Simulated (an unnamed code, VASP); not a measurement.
# V2CO2 (V2CO2 MXene bilayer, AA) in two plane-wave programs

Wanted: the spread between two codes on one cell, functional and k mesh. The structure shown is the start of the unnamed-code relaxation below; VASP solves that cell, so the two are compared at the walk's first step.

Method: plane waves, with VASP 6.6.1 beside it; PBE with D3(BJ), DFT+U, in the unnamed code.

In doubt: warnings of the run leave room for a lower electronic state, so energies may not be the lowest and differences between runs may mislead.

## 1. Starting point

The cell holds 10 atoms: 4 O, 4 V and 2 C. Its edges and angles: a = 3.012 Å, b = 3.012 Å, c = 54.797 Å, α = 90.0°, β = 90.0°, γ = 120.0°. Vacuum lies along c.

## 2. The unnamed code: relaxation, PBE with D3(BJ), DFT+U

The unnamed code runs on its default PAW (the set named soft_2) files.

The two programs are compared at the cell with which this relaxation starts, whose forces are those of its first step.

The input, input.yaml:

```yaml
crystal:
  lattice:
    - [3.012152, 0.0, 0.0]
    - [-1.506076, 2.6086001521, 0.0]
    - [0.0, 0.0, 54.7967301483]
  atoms:
    - { symbol: O, position: [0.3333333333, 0.6666666667, 0.3914467148] }
    - { symbol: V, position: [0.6666666667, 0.3333333333, 0.4108031181], spin: 2.0 }
    - { symbol: C, position: [0.0, 0.0, 0.4324926409] }
    - { symbol: V, position: [0.3333333333, 0.6666666667, 0.4541821638], spin: 2.0 }
    - { symbol: O, position: [0.6666666667, 0.3333333333, 0.4735385671] }
    - { symbol: O, position: [0.3333333333, 0.6666666667, 0.5264614329] }
    - { symbol: V, position: [0.6666666667, 0.3333333333, 0.5458178362], spin: -2.0 }
    - { symbol: C, position: [0.0, 0.0, 0.5675073591] }
    - { symbol: V, position: [0.3333333333, 0.6666666667, 0.5891968819], spin: -2.0 }
    - { symbol: O, position: [0.6666666667, 0.3333333333, 0.6085532852] }
  periodic: [true, true, false]
magnetization:
  spin_polarized: true
kpoints:
  mp_grid: { grid: [12, 12, 1] }
hamiltonian:
  xc: pbe
  dispersion: d3bj
  hubbard: { sites: [{ species: V, l: d, u_eff: 2.0 }] }
scf:
  occupations: { method: fermi_dirac, width: 0.05 }
  convergence: { dr2_threshold: 1.0e-09 }
relax:
  f_tol: 0.004
  max_steps: 90
  cell: {}
output:
  write_potential: true
  write_density: true
  volumetric_format: npy
```

Launch:

```
dft run input.yaml --threads 4 --pin off --max-ram 12288MiB --backend cpu --events-out ev --progress --plain --runs-dir out
```

Numbers of over 12 decimals in the logs are rounded to 6 here.

The log of the run:

```text
Warning: relax.cell: scf.convergence.dr2_threshold = 1e-9 eV is looser than the 2.08565018073e-10 eV advised for a relaxation that steers and ends on the stress (1e-10 eV for each atom of the cell: 10, times the square of relax.cell.stress_2d_tol = 0.05 N/m over 21.9 Å (the atoms' height at the walk's start and 5 Å past either face), 2.283e-2 GPa, over a crystal's default 0.05). What an SCF threshold leaves in a stress goes as its square root, and in the free energy as the threshold itself, and one threshold admits the most on a small cell: [figures from the program's tests cut] Set scf.convergence.dr2_threshold to 2.08565018073e-10 eV or tighter. [rest of the remark cut]
O: projections on atomic orbitals take those of the free atom [He] 2s2 2p4, of charge +0.00 (hamiltonian.pseudopotentials.projection_atoms); the dataset's partial waves leave at most 1.9e-8 of an orbital's norm unspanned inside its sphere
V: projections on atomic orbitals take those of the free atom [Ne] 3s2 3p6 3d3 4s2, of charge +0.00 (hamiltonian.pseudopotentials.projection_atoms); the dataset's partial waves leave at most 5.8e-7 of an orbital's norm unspanned inside its sphere
C: projections on atomic orbitals take those of the free atom [He] 2s2 2p2, of charge +0.00 (hamiltonian.pseudopotentials.projection_atoms); the dataset's partial waves leave at most 3.7e-9 of an orbital's norm unspanned inside its sphere
Engine: dft, aarch64-unknown-linux-gnu
Pseudopotentials: kind: paw
Pseudopotential: O, paw, valence charge 6, recommended cutoff 420 eV (normal), O.paw
Pseudopotential: V, paw, valence charge 13, recommended cutoff 420 eV (normal), V.paw
Pseudopotential: C, paw, valence charge 4, recommended cutoff 420 eV (normal), C.paw
Functional definition: PBE
  parameter kappa = 0.804
  parameter beta = 0.066725
  exchange = pbe_x(kappa = kappa, mu = beta*pi^2/3)
  correlation = pbe_c(beta = beta)
Crystal: 10 atoms, lattice volume = 430.565 Å³
Basis set: ecut = 420 eV, 8139 PW (Γ), exchange–correlation on 48×48×750 points (8 copies of the dense FFT grid, shifted against one another)
Bands: 56, of which v1, the nominal top of the filled ones, is band 42 counted from 1 (41 counted from 0)
Symmetry: 6 space group operations
Space group: P3m1 (ITA 156), of the structure as read, at distance tolerance 7.6e-5 Å
Magnetic group: BNS 164.87 (UNI 1317), of the structure as read, at distance tolerance 7.6e-5 Å
k-points: 19 of 144 (time reversal used)
Non-local potential: O, projectors of the file, l = 0: 2, l = 1: 2, l = 2: 1
Non-local potential: V, projectors of the file, l = 0: 3, l = 1: 2, l = 2: 3, l = 3: 1
Non-local potential: C, projectors of the file, l = 0: 2, l = 1: 2, l = 2: 1
PAW form: soft (Blöchl's): semilocal exchange-correlation on the pseudo side does not see the compensation charge
PAW one-centre angular grid: O, 110 points (default); XC on 64 Gauss nodes
PAW one-centre angular grid: V, 590 points (default); XC on 64 Gauss nodes
PAW one-centre angular grid: C, 110 points (default); XC on 64 Gauss nodes
Initial density: superposition of atomic densities (neutral atoms: chi_scale 0, normalization atom)
Starting moments: Σ|m| = 8 μB on 4 of 10 sites
Starting magnetic order: antiferromagnet; an inversion exchanges its spin sublattices: spin-degenerate at every k-point
Initial wavefunctions: pseudopotential atomic-orbital guess
Functional: x = pbe(κ = 0.804, μ = 0.219515), c = pbe(β = 0.066725)
SCF iter   1: F=—  HF=-14430.995260 eV  |F-HF|=—  |Δ(HF+E_count)|=         —  Δρ=6.67e-2 (↑6.67e-2 ↓6.67e-2)  dr2=7.15e1  dr2_m=3.58e0  M=-0.000 μB ∫|m|=4.060 μB  β_m=0.30  ethr=3.10e-3  ⟨swp⟩=11.2  Hψ=13272  notcnv=0  defer=11
preconditioner: auto → none  [metal: Δε(μ)=0.089 eV  Ē_g=10.405 eV  σ=0.050 eV  W_gap=0.41  n_scr=36 (ndim 8)  ℏωp=12.9 eV  f_vac=0.727  D(μ)=3.51/eV (n_scr^D=20)  sad-step TF]
SCF iter   2: F=—  HF=-14418.339994 eV  |F-HF|=—  |Δ(HF+E_count)|=    1.27e1  Δρ=1.68e-2 (↑1.68e-2 ↓1.68e-2)  dr2=3.70e0  dr2_m=4.63e-1  M=0.000 μB ∫|m|=5.801 μB  β_m=0.30  ethr=3.10e-3  ⟨swp⟩=5.2  Hψ=6753  notcnv=0  defer=68
SCF iter   3: F=—  HF=-14418.457767 eV  |F-HF|=—  |Δ(HF+E_count)|=   1.18e-1  Δρ=1.37e-2 (↑1.37e-2 ↓1.36e-2)  dr2=3.52e0  dr2_m=2.96e-1  M=-0.019 μB ∫|m|=5.527 μB  β_m=0.30  ethr=3.10e-3  ⟨swp⟩=3.2  Hψ=4681  notcnv=0  defer=64
[...]
SCF iter   4: F=—  HF=-14419.631401 eV  |F-HF|=—  |Δ(HF+E_count)|=   5.02e-8  Δρ=5.30e-7 (↑5.30e-7 ↓4.98e-7)  dr2=1.48e-8  dr2_m=3.36e-10  M=-0.000 μB ∫|m|=5.214 μB  β_m=0.10  ethr=3.11e-12  ⟨swp⟩=2.7  Hψ=7124  notcnv=0
SCF iter   5: F=-14419.631401 eV  HF=-14419.631401 eV  |F-HF|=1.60e-7  |Δ(HF+E_count)|=  9.79e-10  Δρ=2.06e-7 (↑1.83e-7 ↓2.06e-7)  dr2=4.60e-10  dr2_m=1.71e-11  M=0.000 μB ∫|m|=5.214 μB  ethr=1.19e-12  ⟨swp⟩=1.9  Hψ=11326  notcnv=0
SCF 1 converged in 5 iterations: F = -14419.631401 eV  dr2 = 4.60e-10
Symmetry: 1 space group operations
k-points: 74 of 144 (time reversal used)
iter 1 solved again at ethr=1.00e-12 eV; its pass at ethr=1.19e-6 eV (dr2=4.43e-10 eV) is discarded
SCF iter   1: F=—  HF=-14419.631401 eV  |F-HF|=—  |Δ(HF+E_count)|=         —  Δρ=2.00e-7 (↑1.76e-7 ↓2.00e-7)  dr2=4.43e-10  dr2_m=1.75e-11  M=0.000 μB ∫|m|=5.214 μB  ethr=1.00e-12  ⟨swp⟩=1.5  Hψ=41676  notcnv=0
SCF iter   2: F=—  HF=-14419.631349 eV  |F-HF|=—  |Δ(HF+E_count)|=   5.17e-5  Δρ=1.15e-4 (↑9.62e-5 ↓1.15e-4)  dr2=3.22e-4  dr2_m=4.17e-6  M=-0.002 μB ∫|m|=5.214 μB  ethr=1.19e-6  ⟨swp⟩=1.4  Hψ=28902  notcnv=0
SCF iter   3: F=—  HF=-14419.631401 eV  |F-HF|=—  |Δ(HF+E_count)|=   5.20e-5  Δρ=1.85e-5 (↑1.37e-5 ↓1.85e-5)  dr2=9.42e-6  dr2_m=2.91e-7  M=0.000 μB ∫|m|=5.214 μB  ethr=4.25e-7  ⟨swp⟩=1.1  Hψ=17334  notcnv=0
SCF iter   4: F=—  HF=-14419.631401 eV  |F-HF|=—  |Δ(HF+E_count)|=   1.36e-7  Δρ=3.94e-6 (↑2.46e-6 ↓3.94e-6)  dr2=9.39e-7  dr2_m=1.62e-8  M=-0.000 μB ∫|m|=5.214 μB  ethr=1.25e-8  ⟨swp⟩=1.0  Hψ=17220  notcnv=0
SCF iter   5: F=—  HF=-14419.631401 eV  |F-HF|=—  |Δ(HF+E_count)|=   4.14e-8  Δρ=4.33e-7 (↑4.33e-7 ↓4.21e-7)  dr2=1.98e-8  dr2_m=2.89e-10  M=-0.000 μB ∫|m|=5.214 μB  ethr=1.18e-9  ⟨swp⟩=1.1  Hψ=17234  notcnv=0
SCF iter   6: F=—  HF=-14419.631401 eV  |F-HF|=—  |Δ(HF+E_count)|=   5.22e-9  Δρ=3.05e-7 (↑1.87e-7 ↓3.05e-7)  dr2=5.43e-9  dr2_m=8.18e-11  M=0.000 μB ∫|m|=5.214 μB  ethr=2.47e-11  ⟨swp⟩=1.5  Hψ=24243  notcnv=0
SCF iter   7: F=—  HF=-14419.631401 eV  |F-HF|=—  |Δ(HF+E_count)|=  8.19e-11  Δρ=3.78e-7 (↑3.58e-7 ↓3.78e-7)  dr2=2.30e-8  dr2_m=2.41e-10  M=0.000 μB ∫|m|=5.214 μB  ethr=6.79e-12  ⟨swp⟩=1.2  Hψ=17515  notcnv=0
SCF iter   8: F=-14419.631401 eV  HF=-14419.631401 eV  |F-HF|=1.75e-10  |Δ(HF+E_count)|=  1.13e-10  Δρ=4.10e-8 (↑4.10e-8 ↓3.91e-8)  dr2=8.02e-11  dr2_m=1.86e-12  M=0.000 μB ∫|m|=5.214 μB  ethr=1.19e-12  ⟨swp⟩=2.1  Hψ=22848  notcnv=0
a single-point calculation of the run's input, under the relaxation's own `scf.mixing.negative_modes` where the relaxation goes by `scf.lower_state_search: light` itself or types `scf.max_iter`, was made at the relaxed geometry, from the density of the relaxation's final state, in 13 SCF iterations in all. It converged +0.0 meV from the relaxation's final energy, with moments (-0.03, 0.87, -0.20, 0.87, -0.03, 0.03, -0.87, 0.20, -0.87, 0.03 Bohr magnetons, atom by atom), which does not count as lower, and the relaxation's result stands. No further magnetic order was relaxed to its end, and one can end lower (see `relax.adjacent_minimum`).
SCF converged after 8 iterations
Magnetization: -0.0000 μB (42.0000 up, 42.0000 down)
Absolute magnetization: 5.2151 μB (∫|ρ↑−ρ↓|, with the PAW one-centre terms)
Spin contamination: 2.1375 ħ² per cell (⟨S²⟩ above its minimum at these occupations)
Per-site moments (μB) at R_I (Å): [(-0.031336, 0.794305), (0.866315, 0.794305), (-0.201327, 0.830886), (0.870832, 0.792780), (-0.030876, 0.792780), (0.030876, 0.792780), (-0.870834, 0.792780), (0.201327, 0.830887), (-0.866313, 0.794305), (0.031336, 0.794305)]
Free energy (F): -14419.631401 eV
Harris-Foulkes:  -14419.631401 eV  (|F-HF|=2.18e-7)
Internal energy: -14419.601554 eV  (E = F + TS)
E sigma→0 (E₀):  -14419.616477 eV
Entropy (-TS):   -0.029848 eV (-2.985 meV/atom)
Fermi energy:    -6.325499 eV
--- Per-component energies (eV) ---
  E_band       = -2328.481679
  E_kinetic    = 2221.239303
  E_local      = -805765.488874  (includes V_loc(G=0)·N_el)
  E_nonlocal   = 51.952649
  E_hartree    = 401627.029526
  E_xc         = -914.515449
  E_vxc        = -1159.117987  (∫ρ·V_xc dr)
  E_hubbard    = 7.684782  (on-site DFT+U / exact-exchange correction)
  E_vhub       = 1.508543  (the Hubbard potential's part of the band-sum identity)
  E_paw        = -5273.092517  (= ΣΔE_a)
  E_vpaw       = -932.648930  (= ΣTr[D̂ρ^β])
  E_aug_tail   = 0.010946  (compensation charges beyond the density's cutoff)
  E_ewald      = 393628.152621
  E_disp       = -2.574541  (pairwise vdW)
  E_smearing   = -0.029848  (= −TS)
  E_closure    = -0.000000  (closes the sum)
  Σ components = -14419.631401   (vs F -14419.631401, Δ=0.00e0)
--- Forces (eV/Å), atoms counted from 1 ---
  atom   1  O      0.00000000    -0.00092298     0.00067980
  atom   2  V      0.00000000     0.00179623    -0.00164662
  atom   3  C     -0.00000000    -0.00012576     0.00028776
  atom   4  V     -0.00000000    -0.00120392     0.00240811
  atom   5  O     -0.00000000     0.00068545    -0.00205262
  atom   6  O      0.00000000    -0.00069156     0.00204056
  atom   7  V      0.00000000     0.00120698    -0.00240692
  atom   8  C      0.00000000     0.00012957    -0.00028416
  atom   9  V     -0.00000000    -0.00179523     0.00164763
  atom  10  O     -0.00000000     0.00091999    -0.00067677
  max |Σ_I F_I| component: 3.25e-6 eV/Å
--- 2D stress c σ (N/m, compression-positive) ---
        0.003511       0.000000      -0.000000
        0.000000      -0.004803       0.000000
       -0.000000       0.000000      -0.000000
  P = ½ c Tr σ = -0.0006 N/m
--- Band table (eV; the first three rows and the last of 86) ---
  k-point 0 ↑: bands = [... 38 lower, -7.1773, -6.8503, -6.7569, -6.5263, -6.3549, -5.6676, -5.5590, -5.5270, ... 10 higher]
  k-point 1 ↑: bands = [... 38 lower, -7.2897, -7.0682, -6.9352, -6.6828, -6.6015, -5.4206, -5.2490, -5.2325, ... 10 higher]
  k-point 2 ↑: bands = [... 38 lower, -7.5177, -7.4214, -6.8932, -6.6359, -6.5568, -4.9938, -4.9759, -4.8340, ... 10 higher]
  k-point 42 ↓: bands = [... 38 lower, -9.1291, -9.0906, -6.7668, -6.4160, -5.7521, -5.3980, -5.1696, -4.9103, ... 10 higher]
  the weakly bound empty levels are not read free of the cell's end (hubbard_term)
--- Relaxed structure (24 steps of the walk, 21 accepted, 4 SCFs on fresh bases) ---
  F+E_penalty+E_count = -14419.63140115 eV   max|allowed force component| = 2.408e-3 eV/Å   (the final SCF, on the basis selected at the relaxed cell)
  cell:  # Å, volume = 407.6766 Å³
    - [2.964786, 0.0, 0]
    - [-1.482393, 2.509387, 0]
    - [0, 0, 54.7967301483]
  atoms:
    - { symbol: O, position: [0.372521, 0.745043, 0.396707] }
    - { symbol: V, position: [0.713912, 0.427824, 0.413795] }
    - { symbol: C, position: [0.023856, 0.047711, 0.437148] }
    - { symbol: V, position: [0.333902, 0.667805, 0.460552] }
    - { symbol: O, position: [0.674863, 0.349727, 0.477467] }
    - { symbol: O, position: [0.325137, 0.650273, 0.522533] }
    - { symbol: V, position: [0.666098, 0.332195, 0.539448] }
    - { symbol: C, position: [-0.023856, -0.047711, 0.562852] }
    - { symbol: V, position: [0.286088, 0.572176, 0.586205] }
    - { symbol: O, position: [0.627479, 0.254958, 0.603293] }
```

Elapsed: 70 min, on 4 threads of Arm Neoverse V2, shared host; peak memory 6.7 GiB.

In the SCF lines HF is the Harris–Foulkes energy and dr2 the Hartree energy of the density residual, in eV; the loop may stop once dr2 is under the threshold and the program's other checks hold. Hψ counts applications of the Hamiltonian.

(Part 1 of 2 ends here.)

[Lines on the potential files, build, host, timing and source positions are cut from VASP's logs without a mark.]

[Logs are printed without paths, hosts, clocks, repeated set-up lines and the standing remarks that a program may print on its own settings, such as how far it seeks lower states.]

[Hosts, paths, dates, database ids (printed as entryN), source tags and the programs' standing remarks are cut or masked in the printed files.]

[VASP runs that did not converge can be left out without a line of their own.]
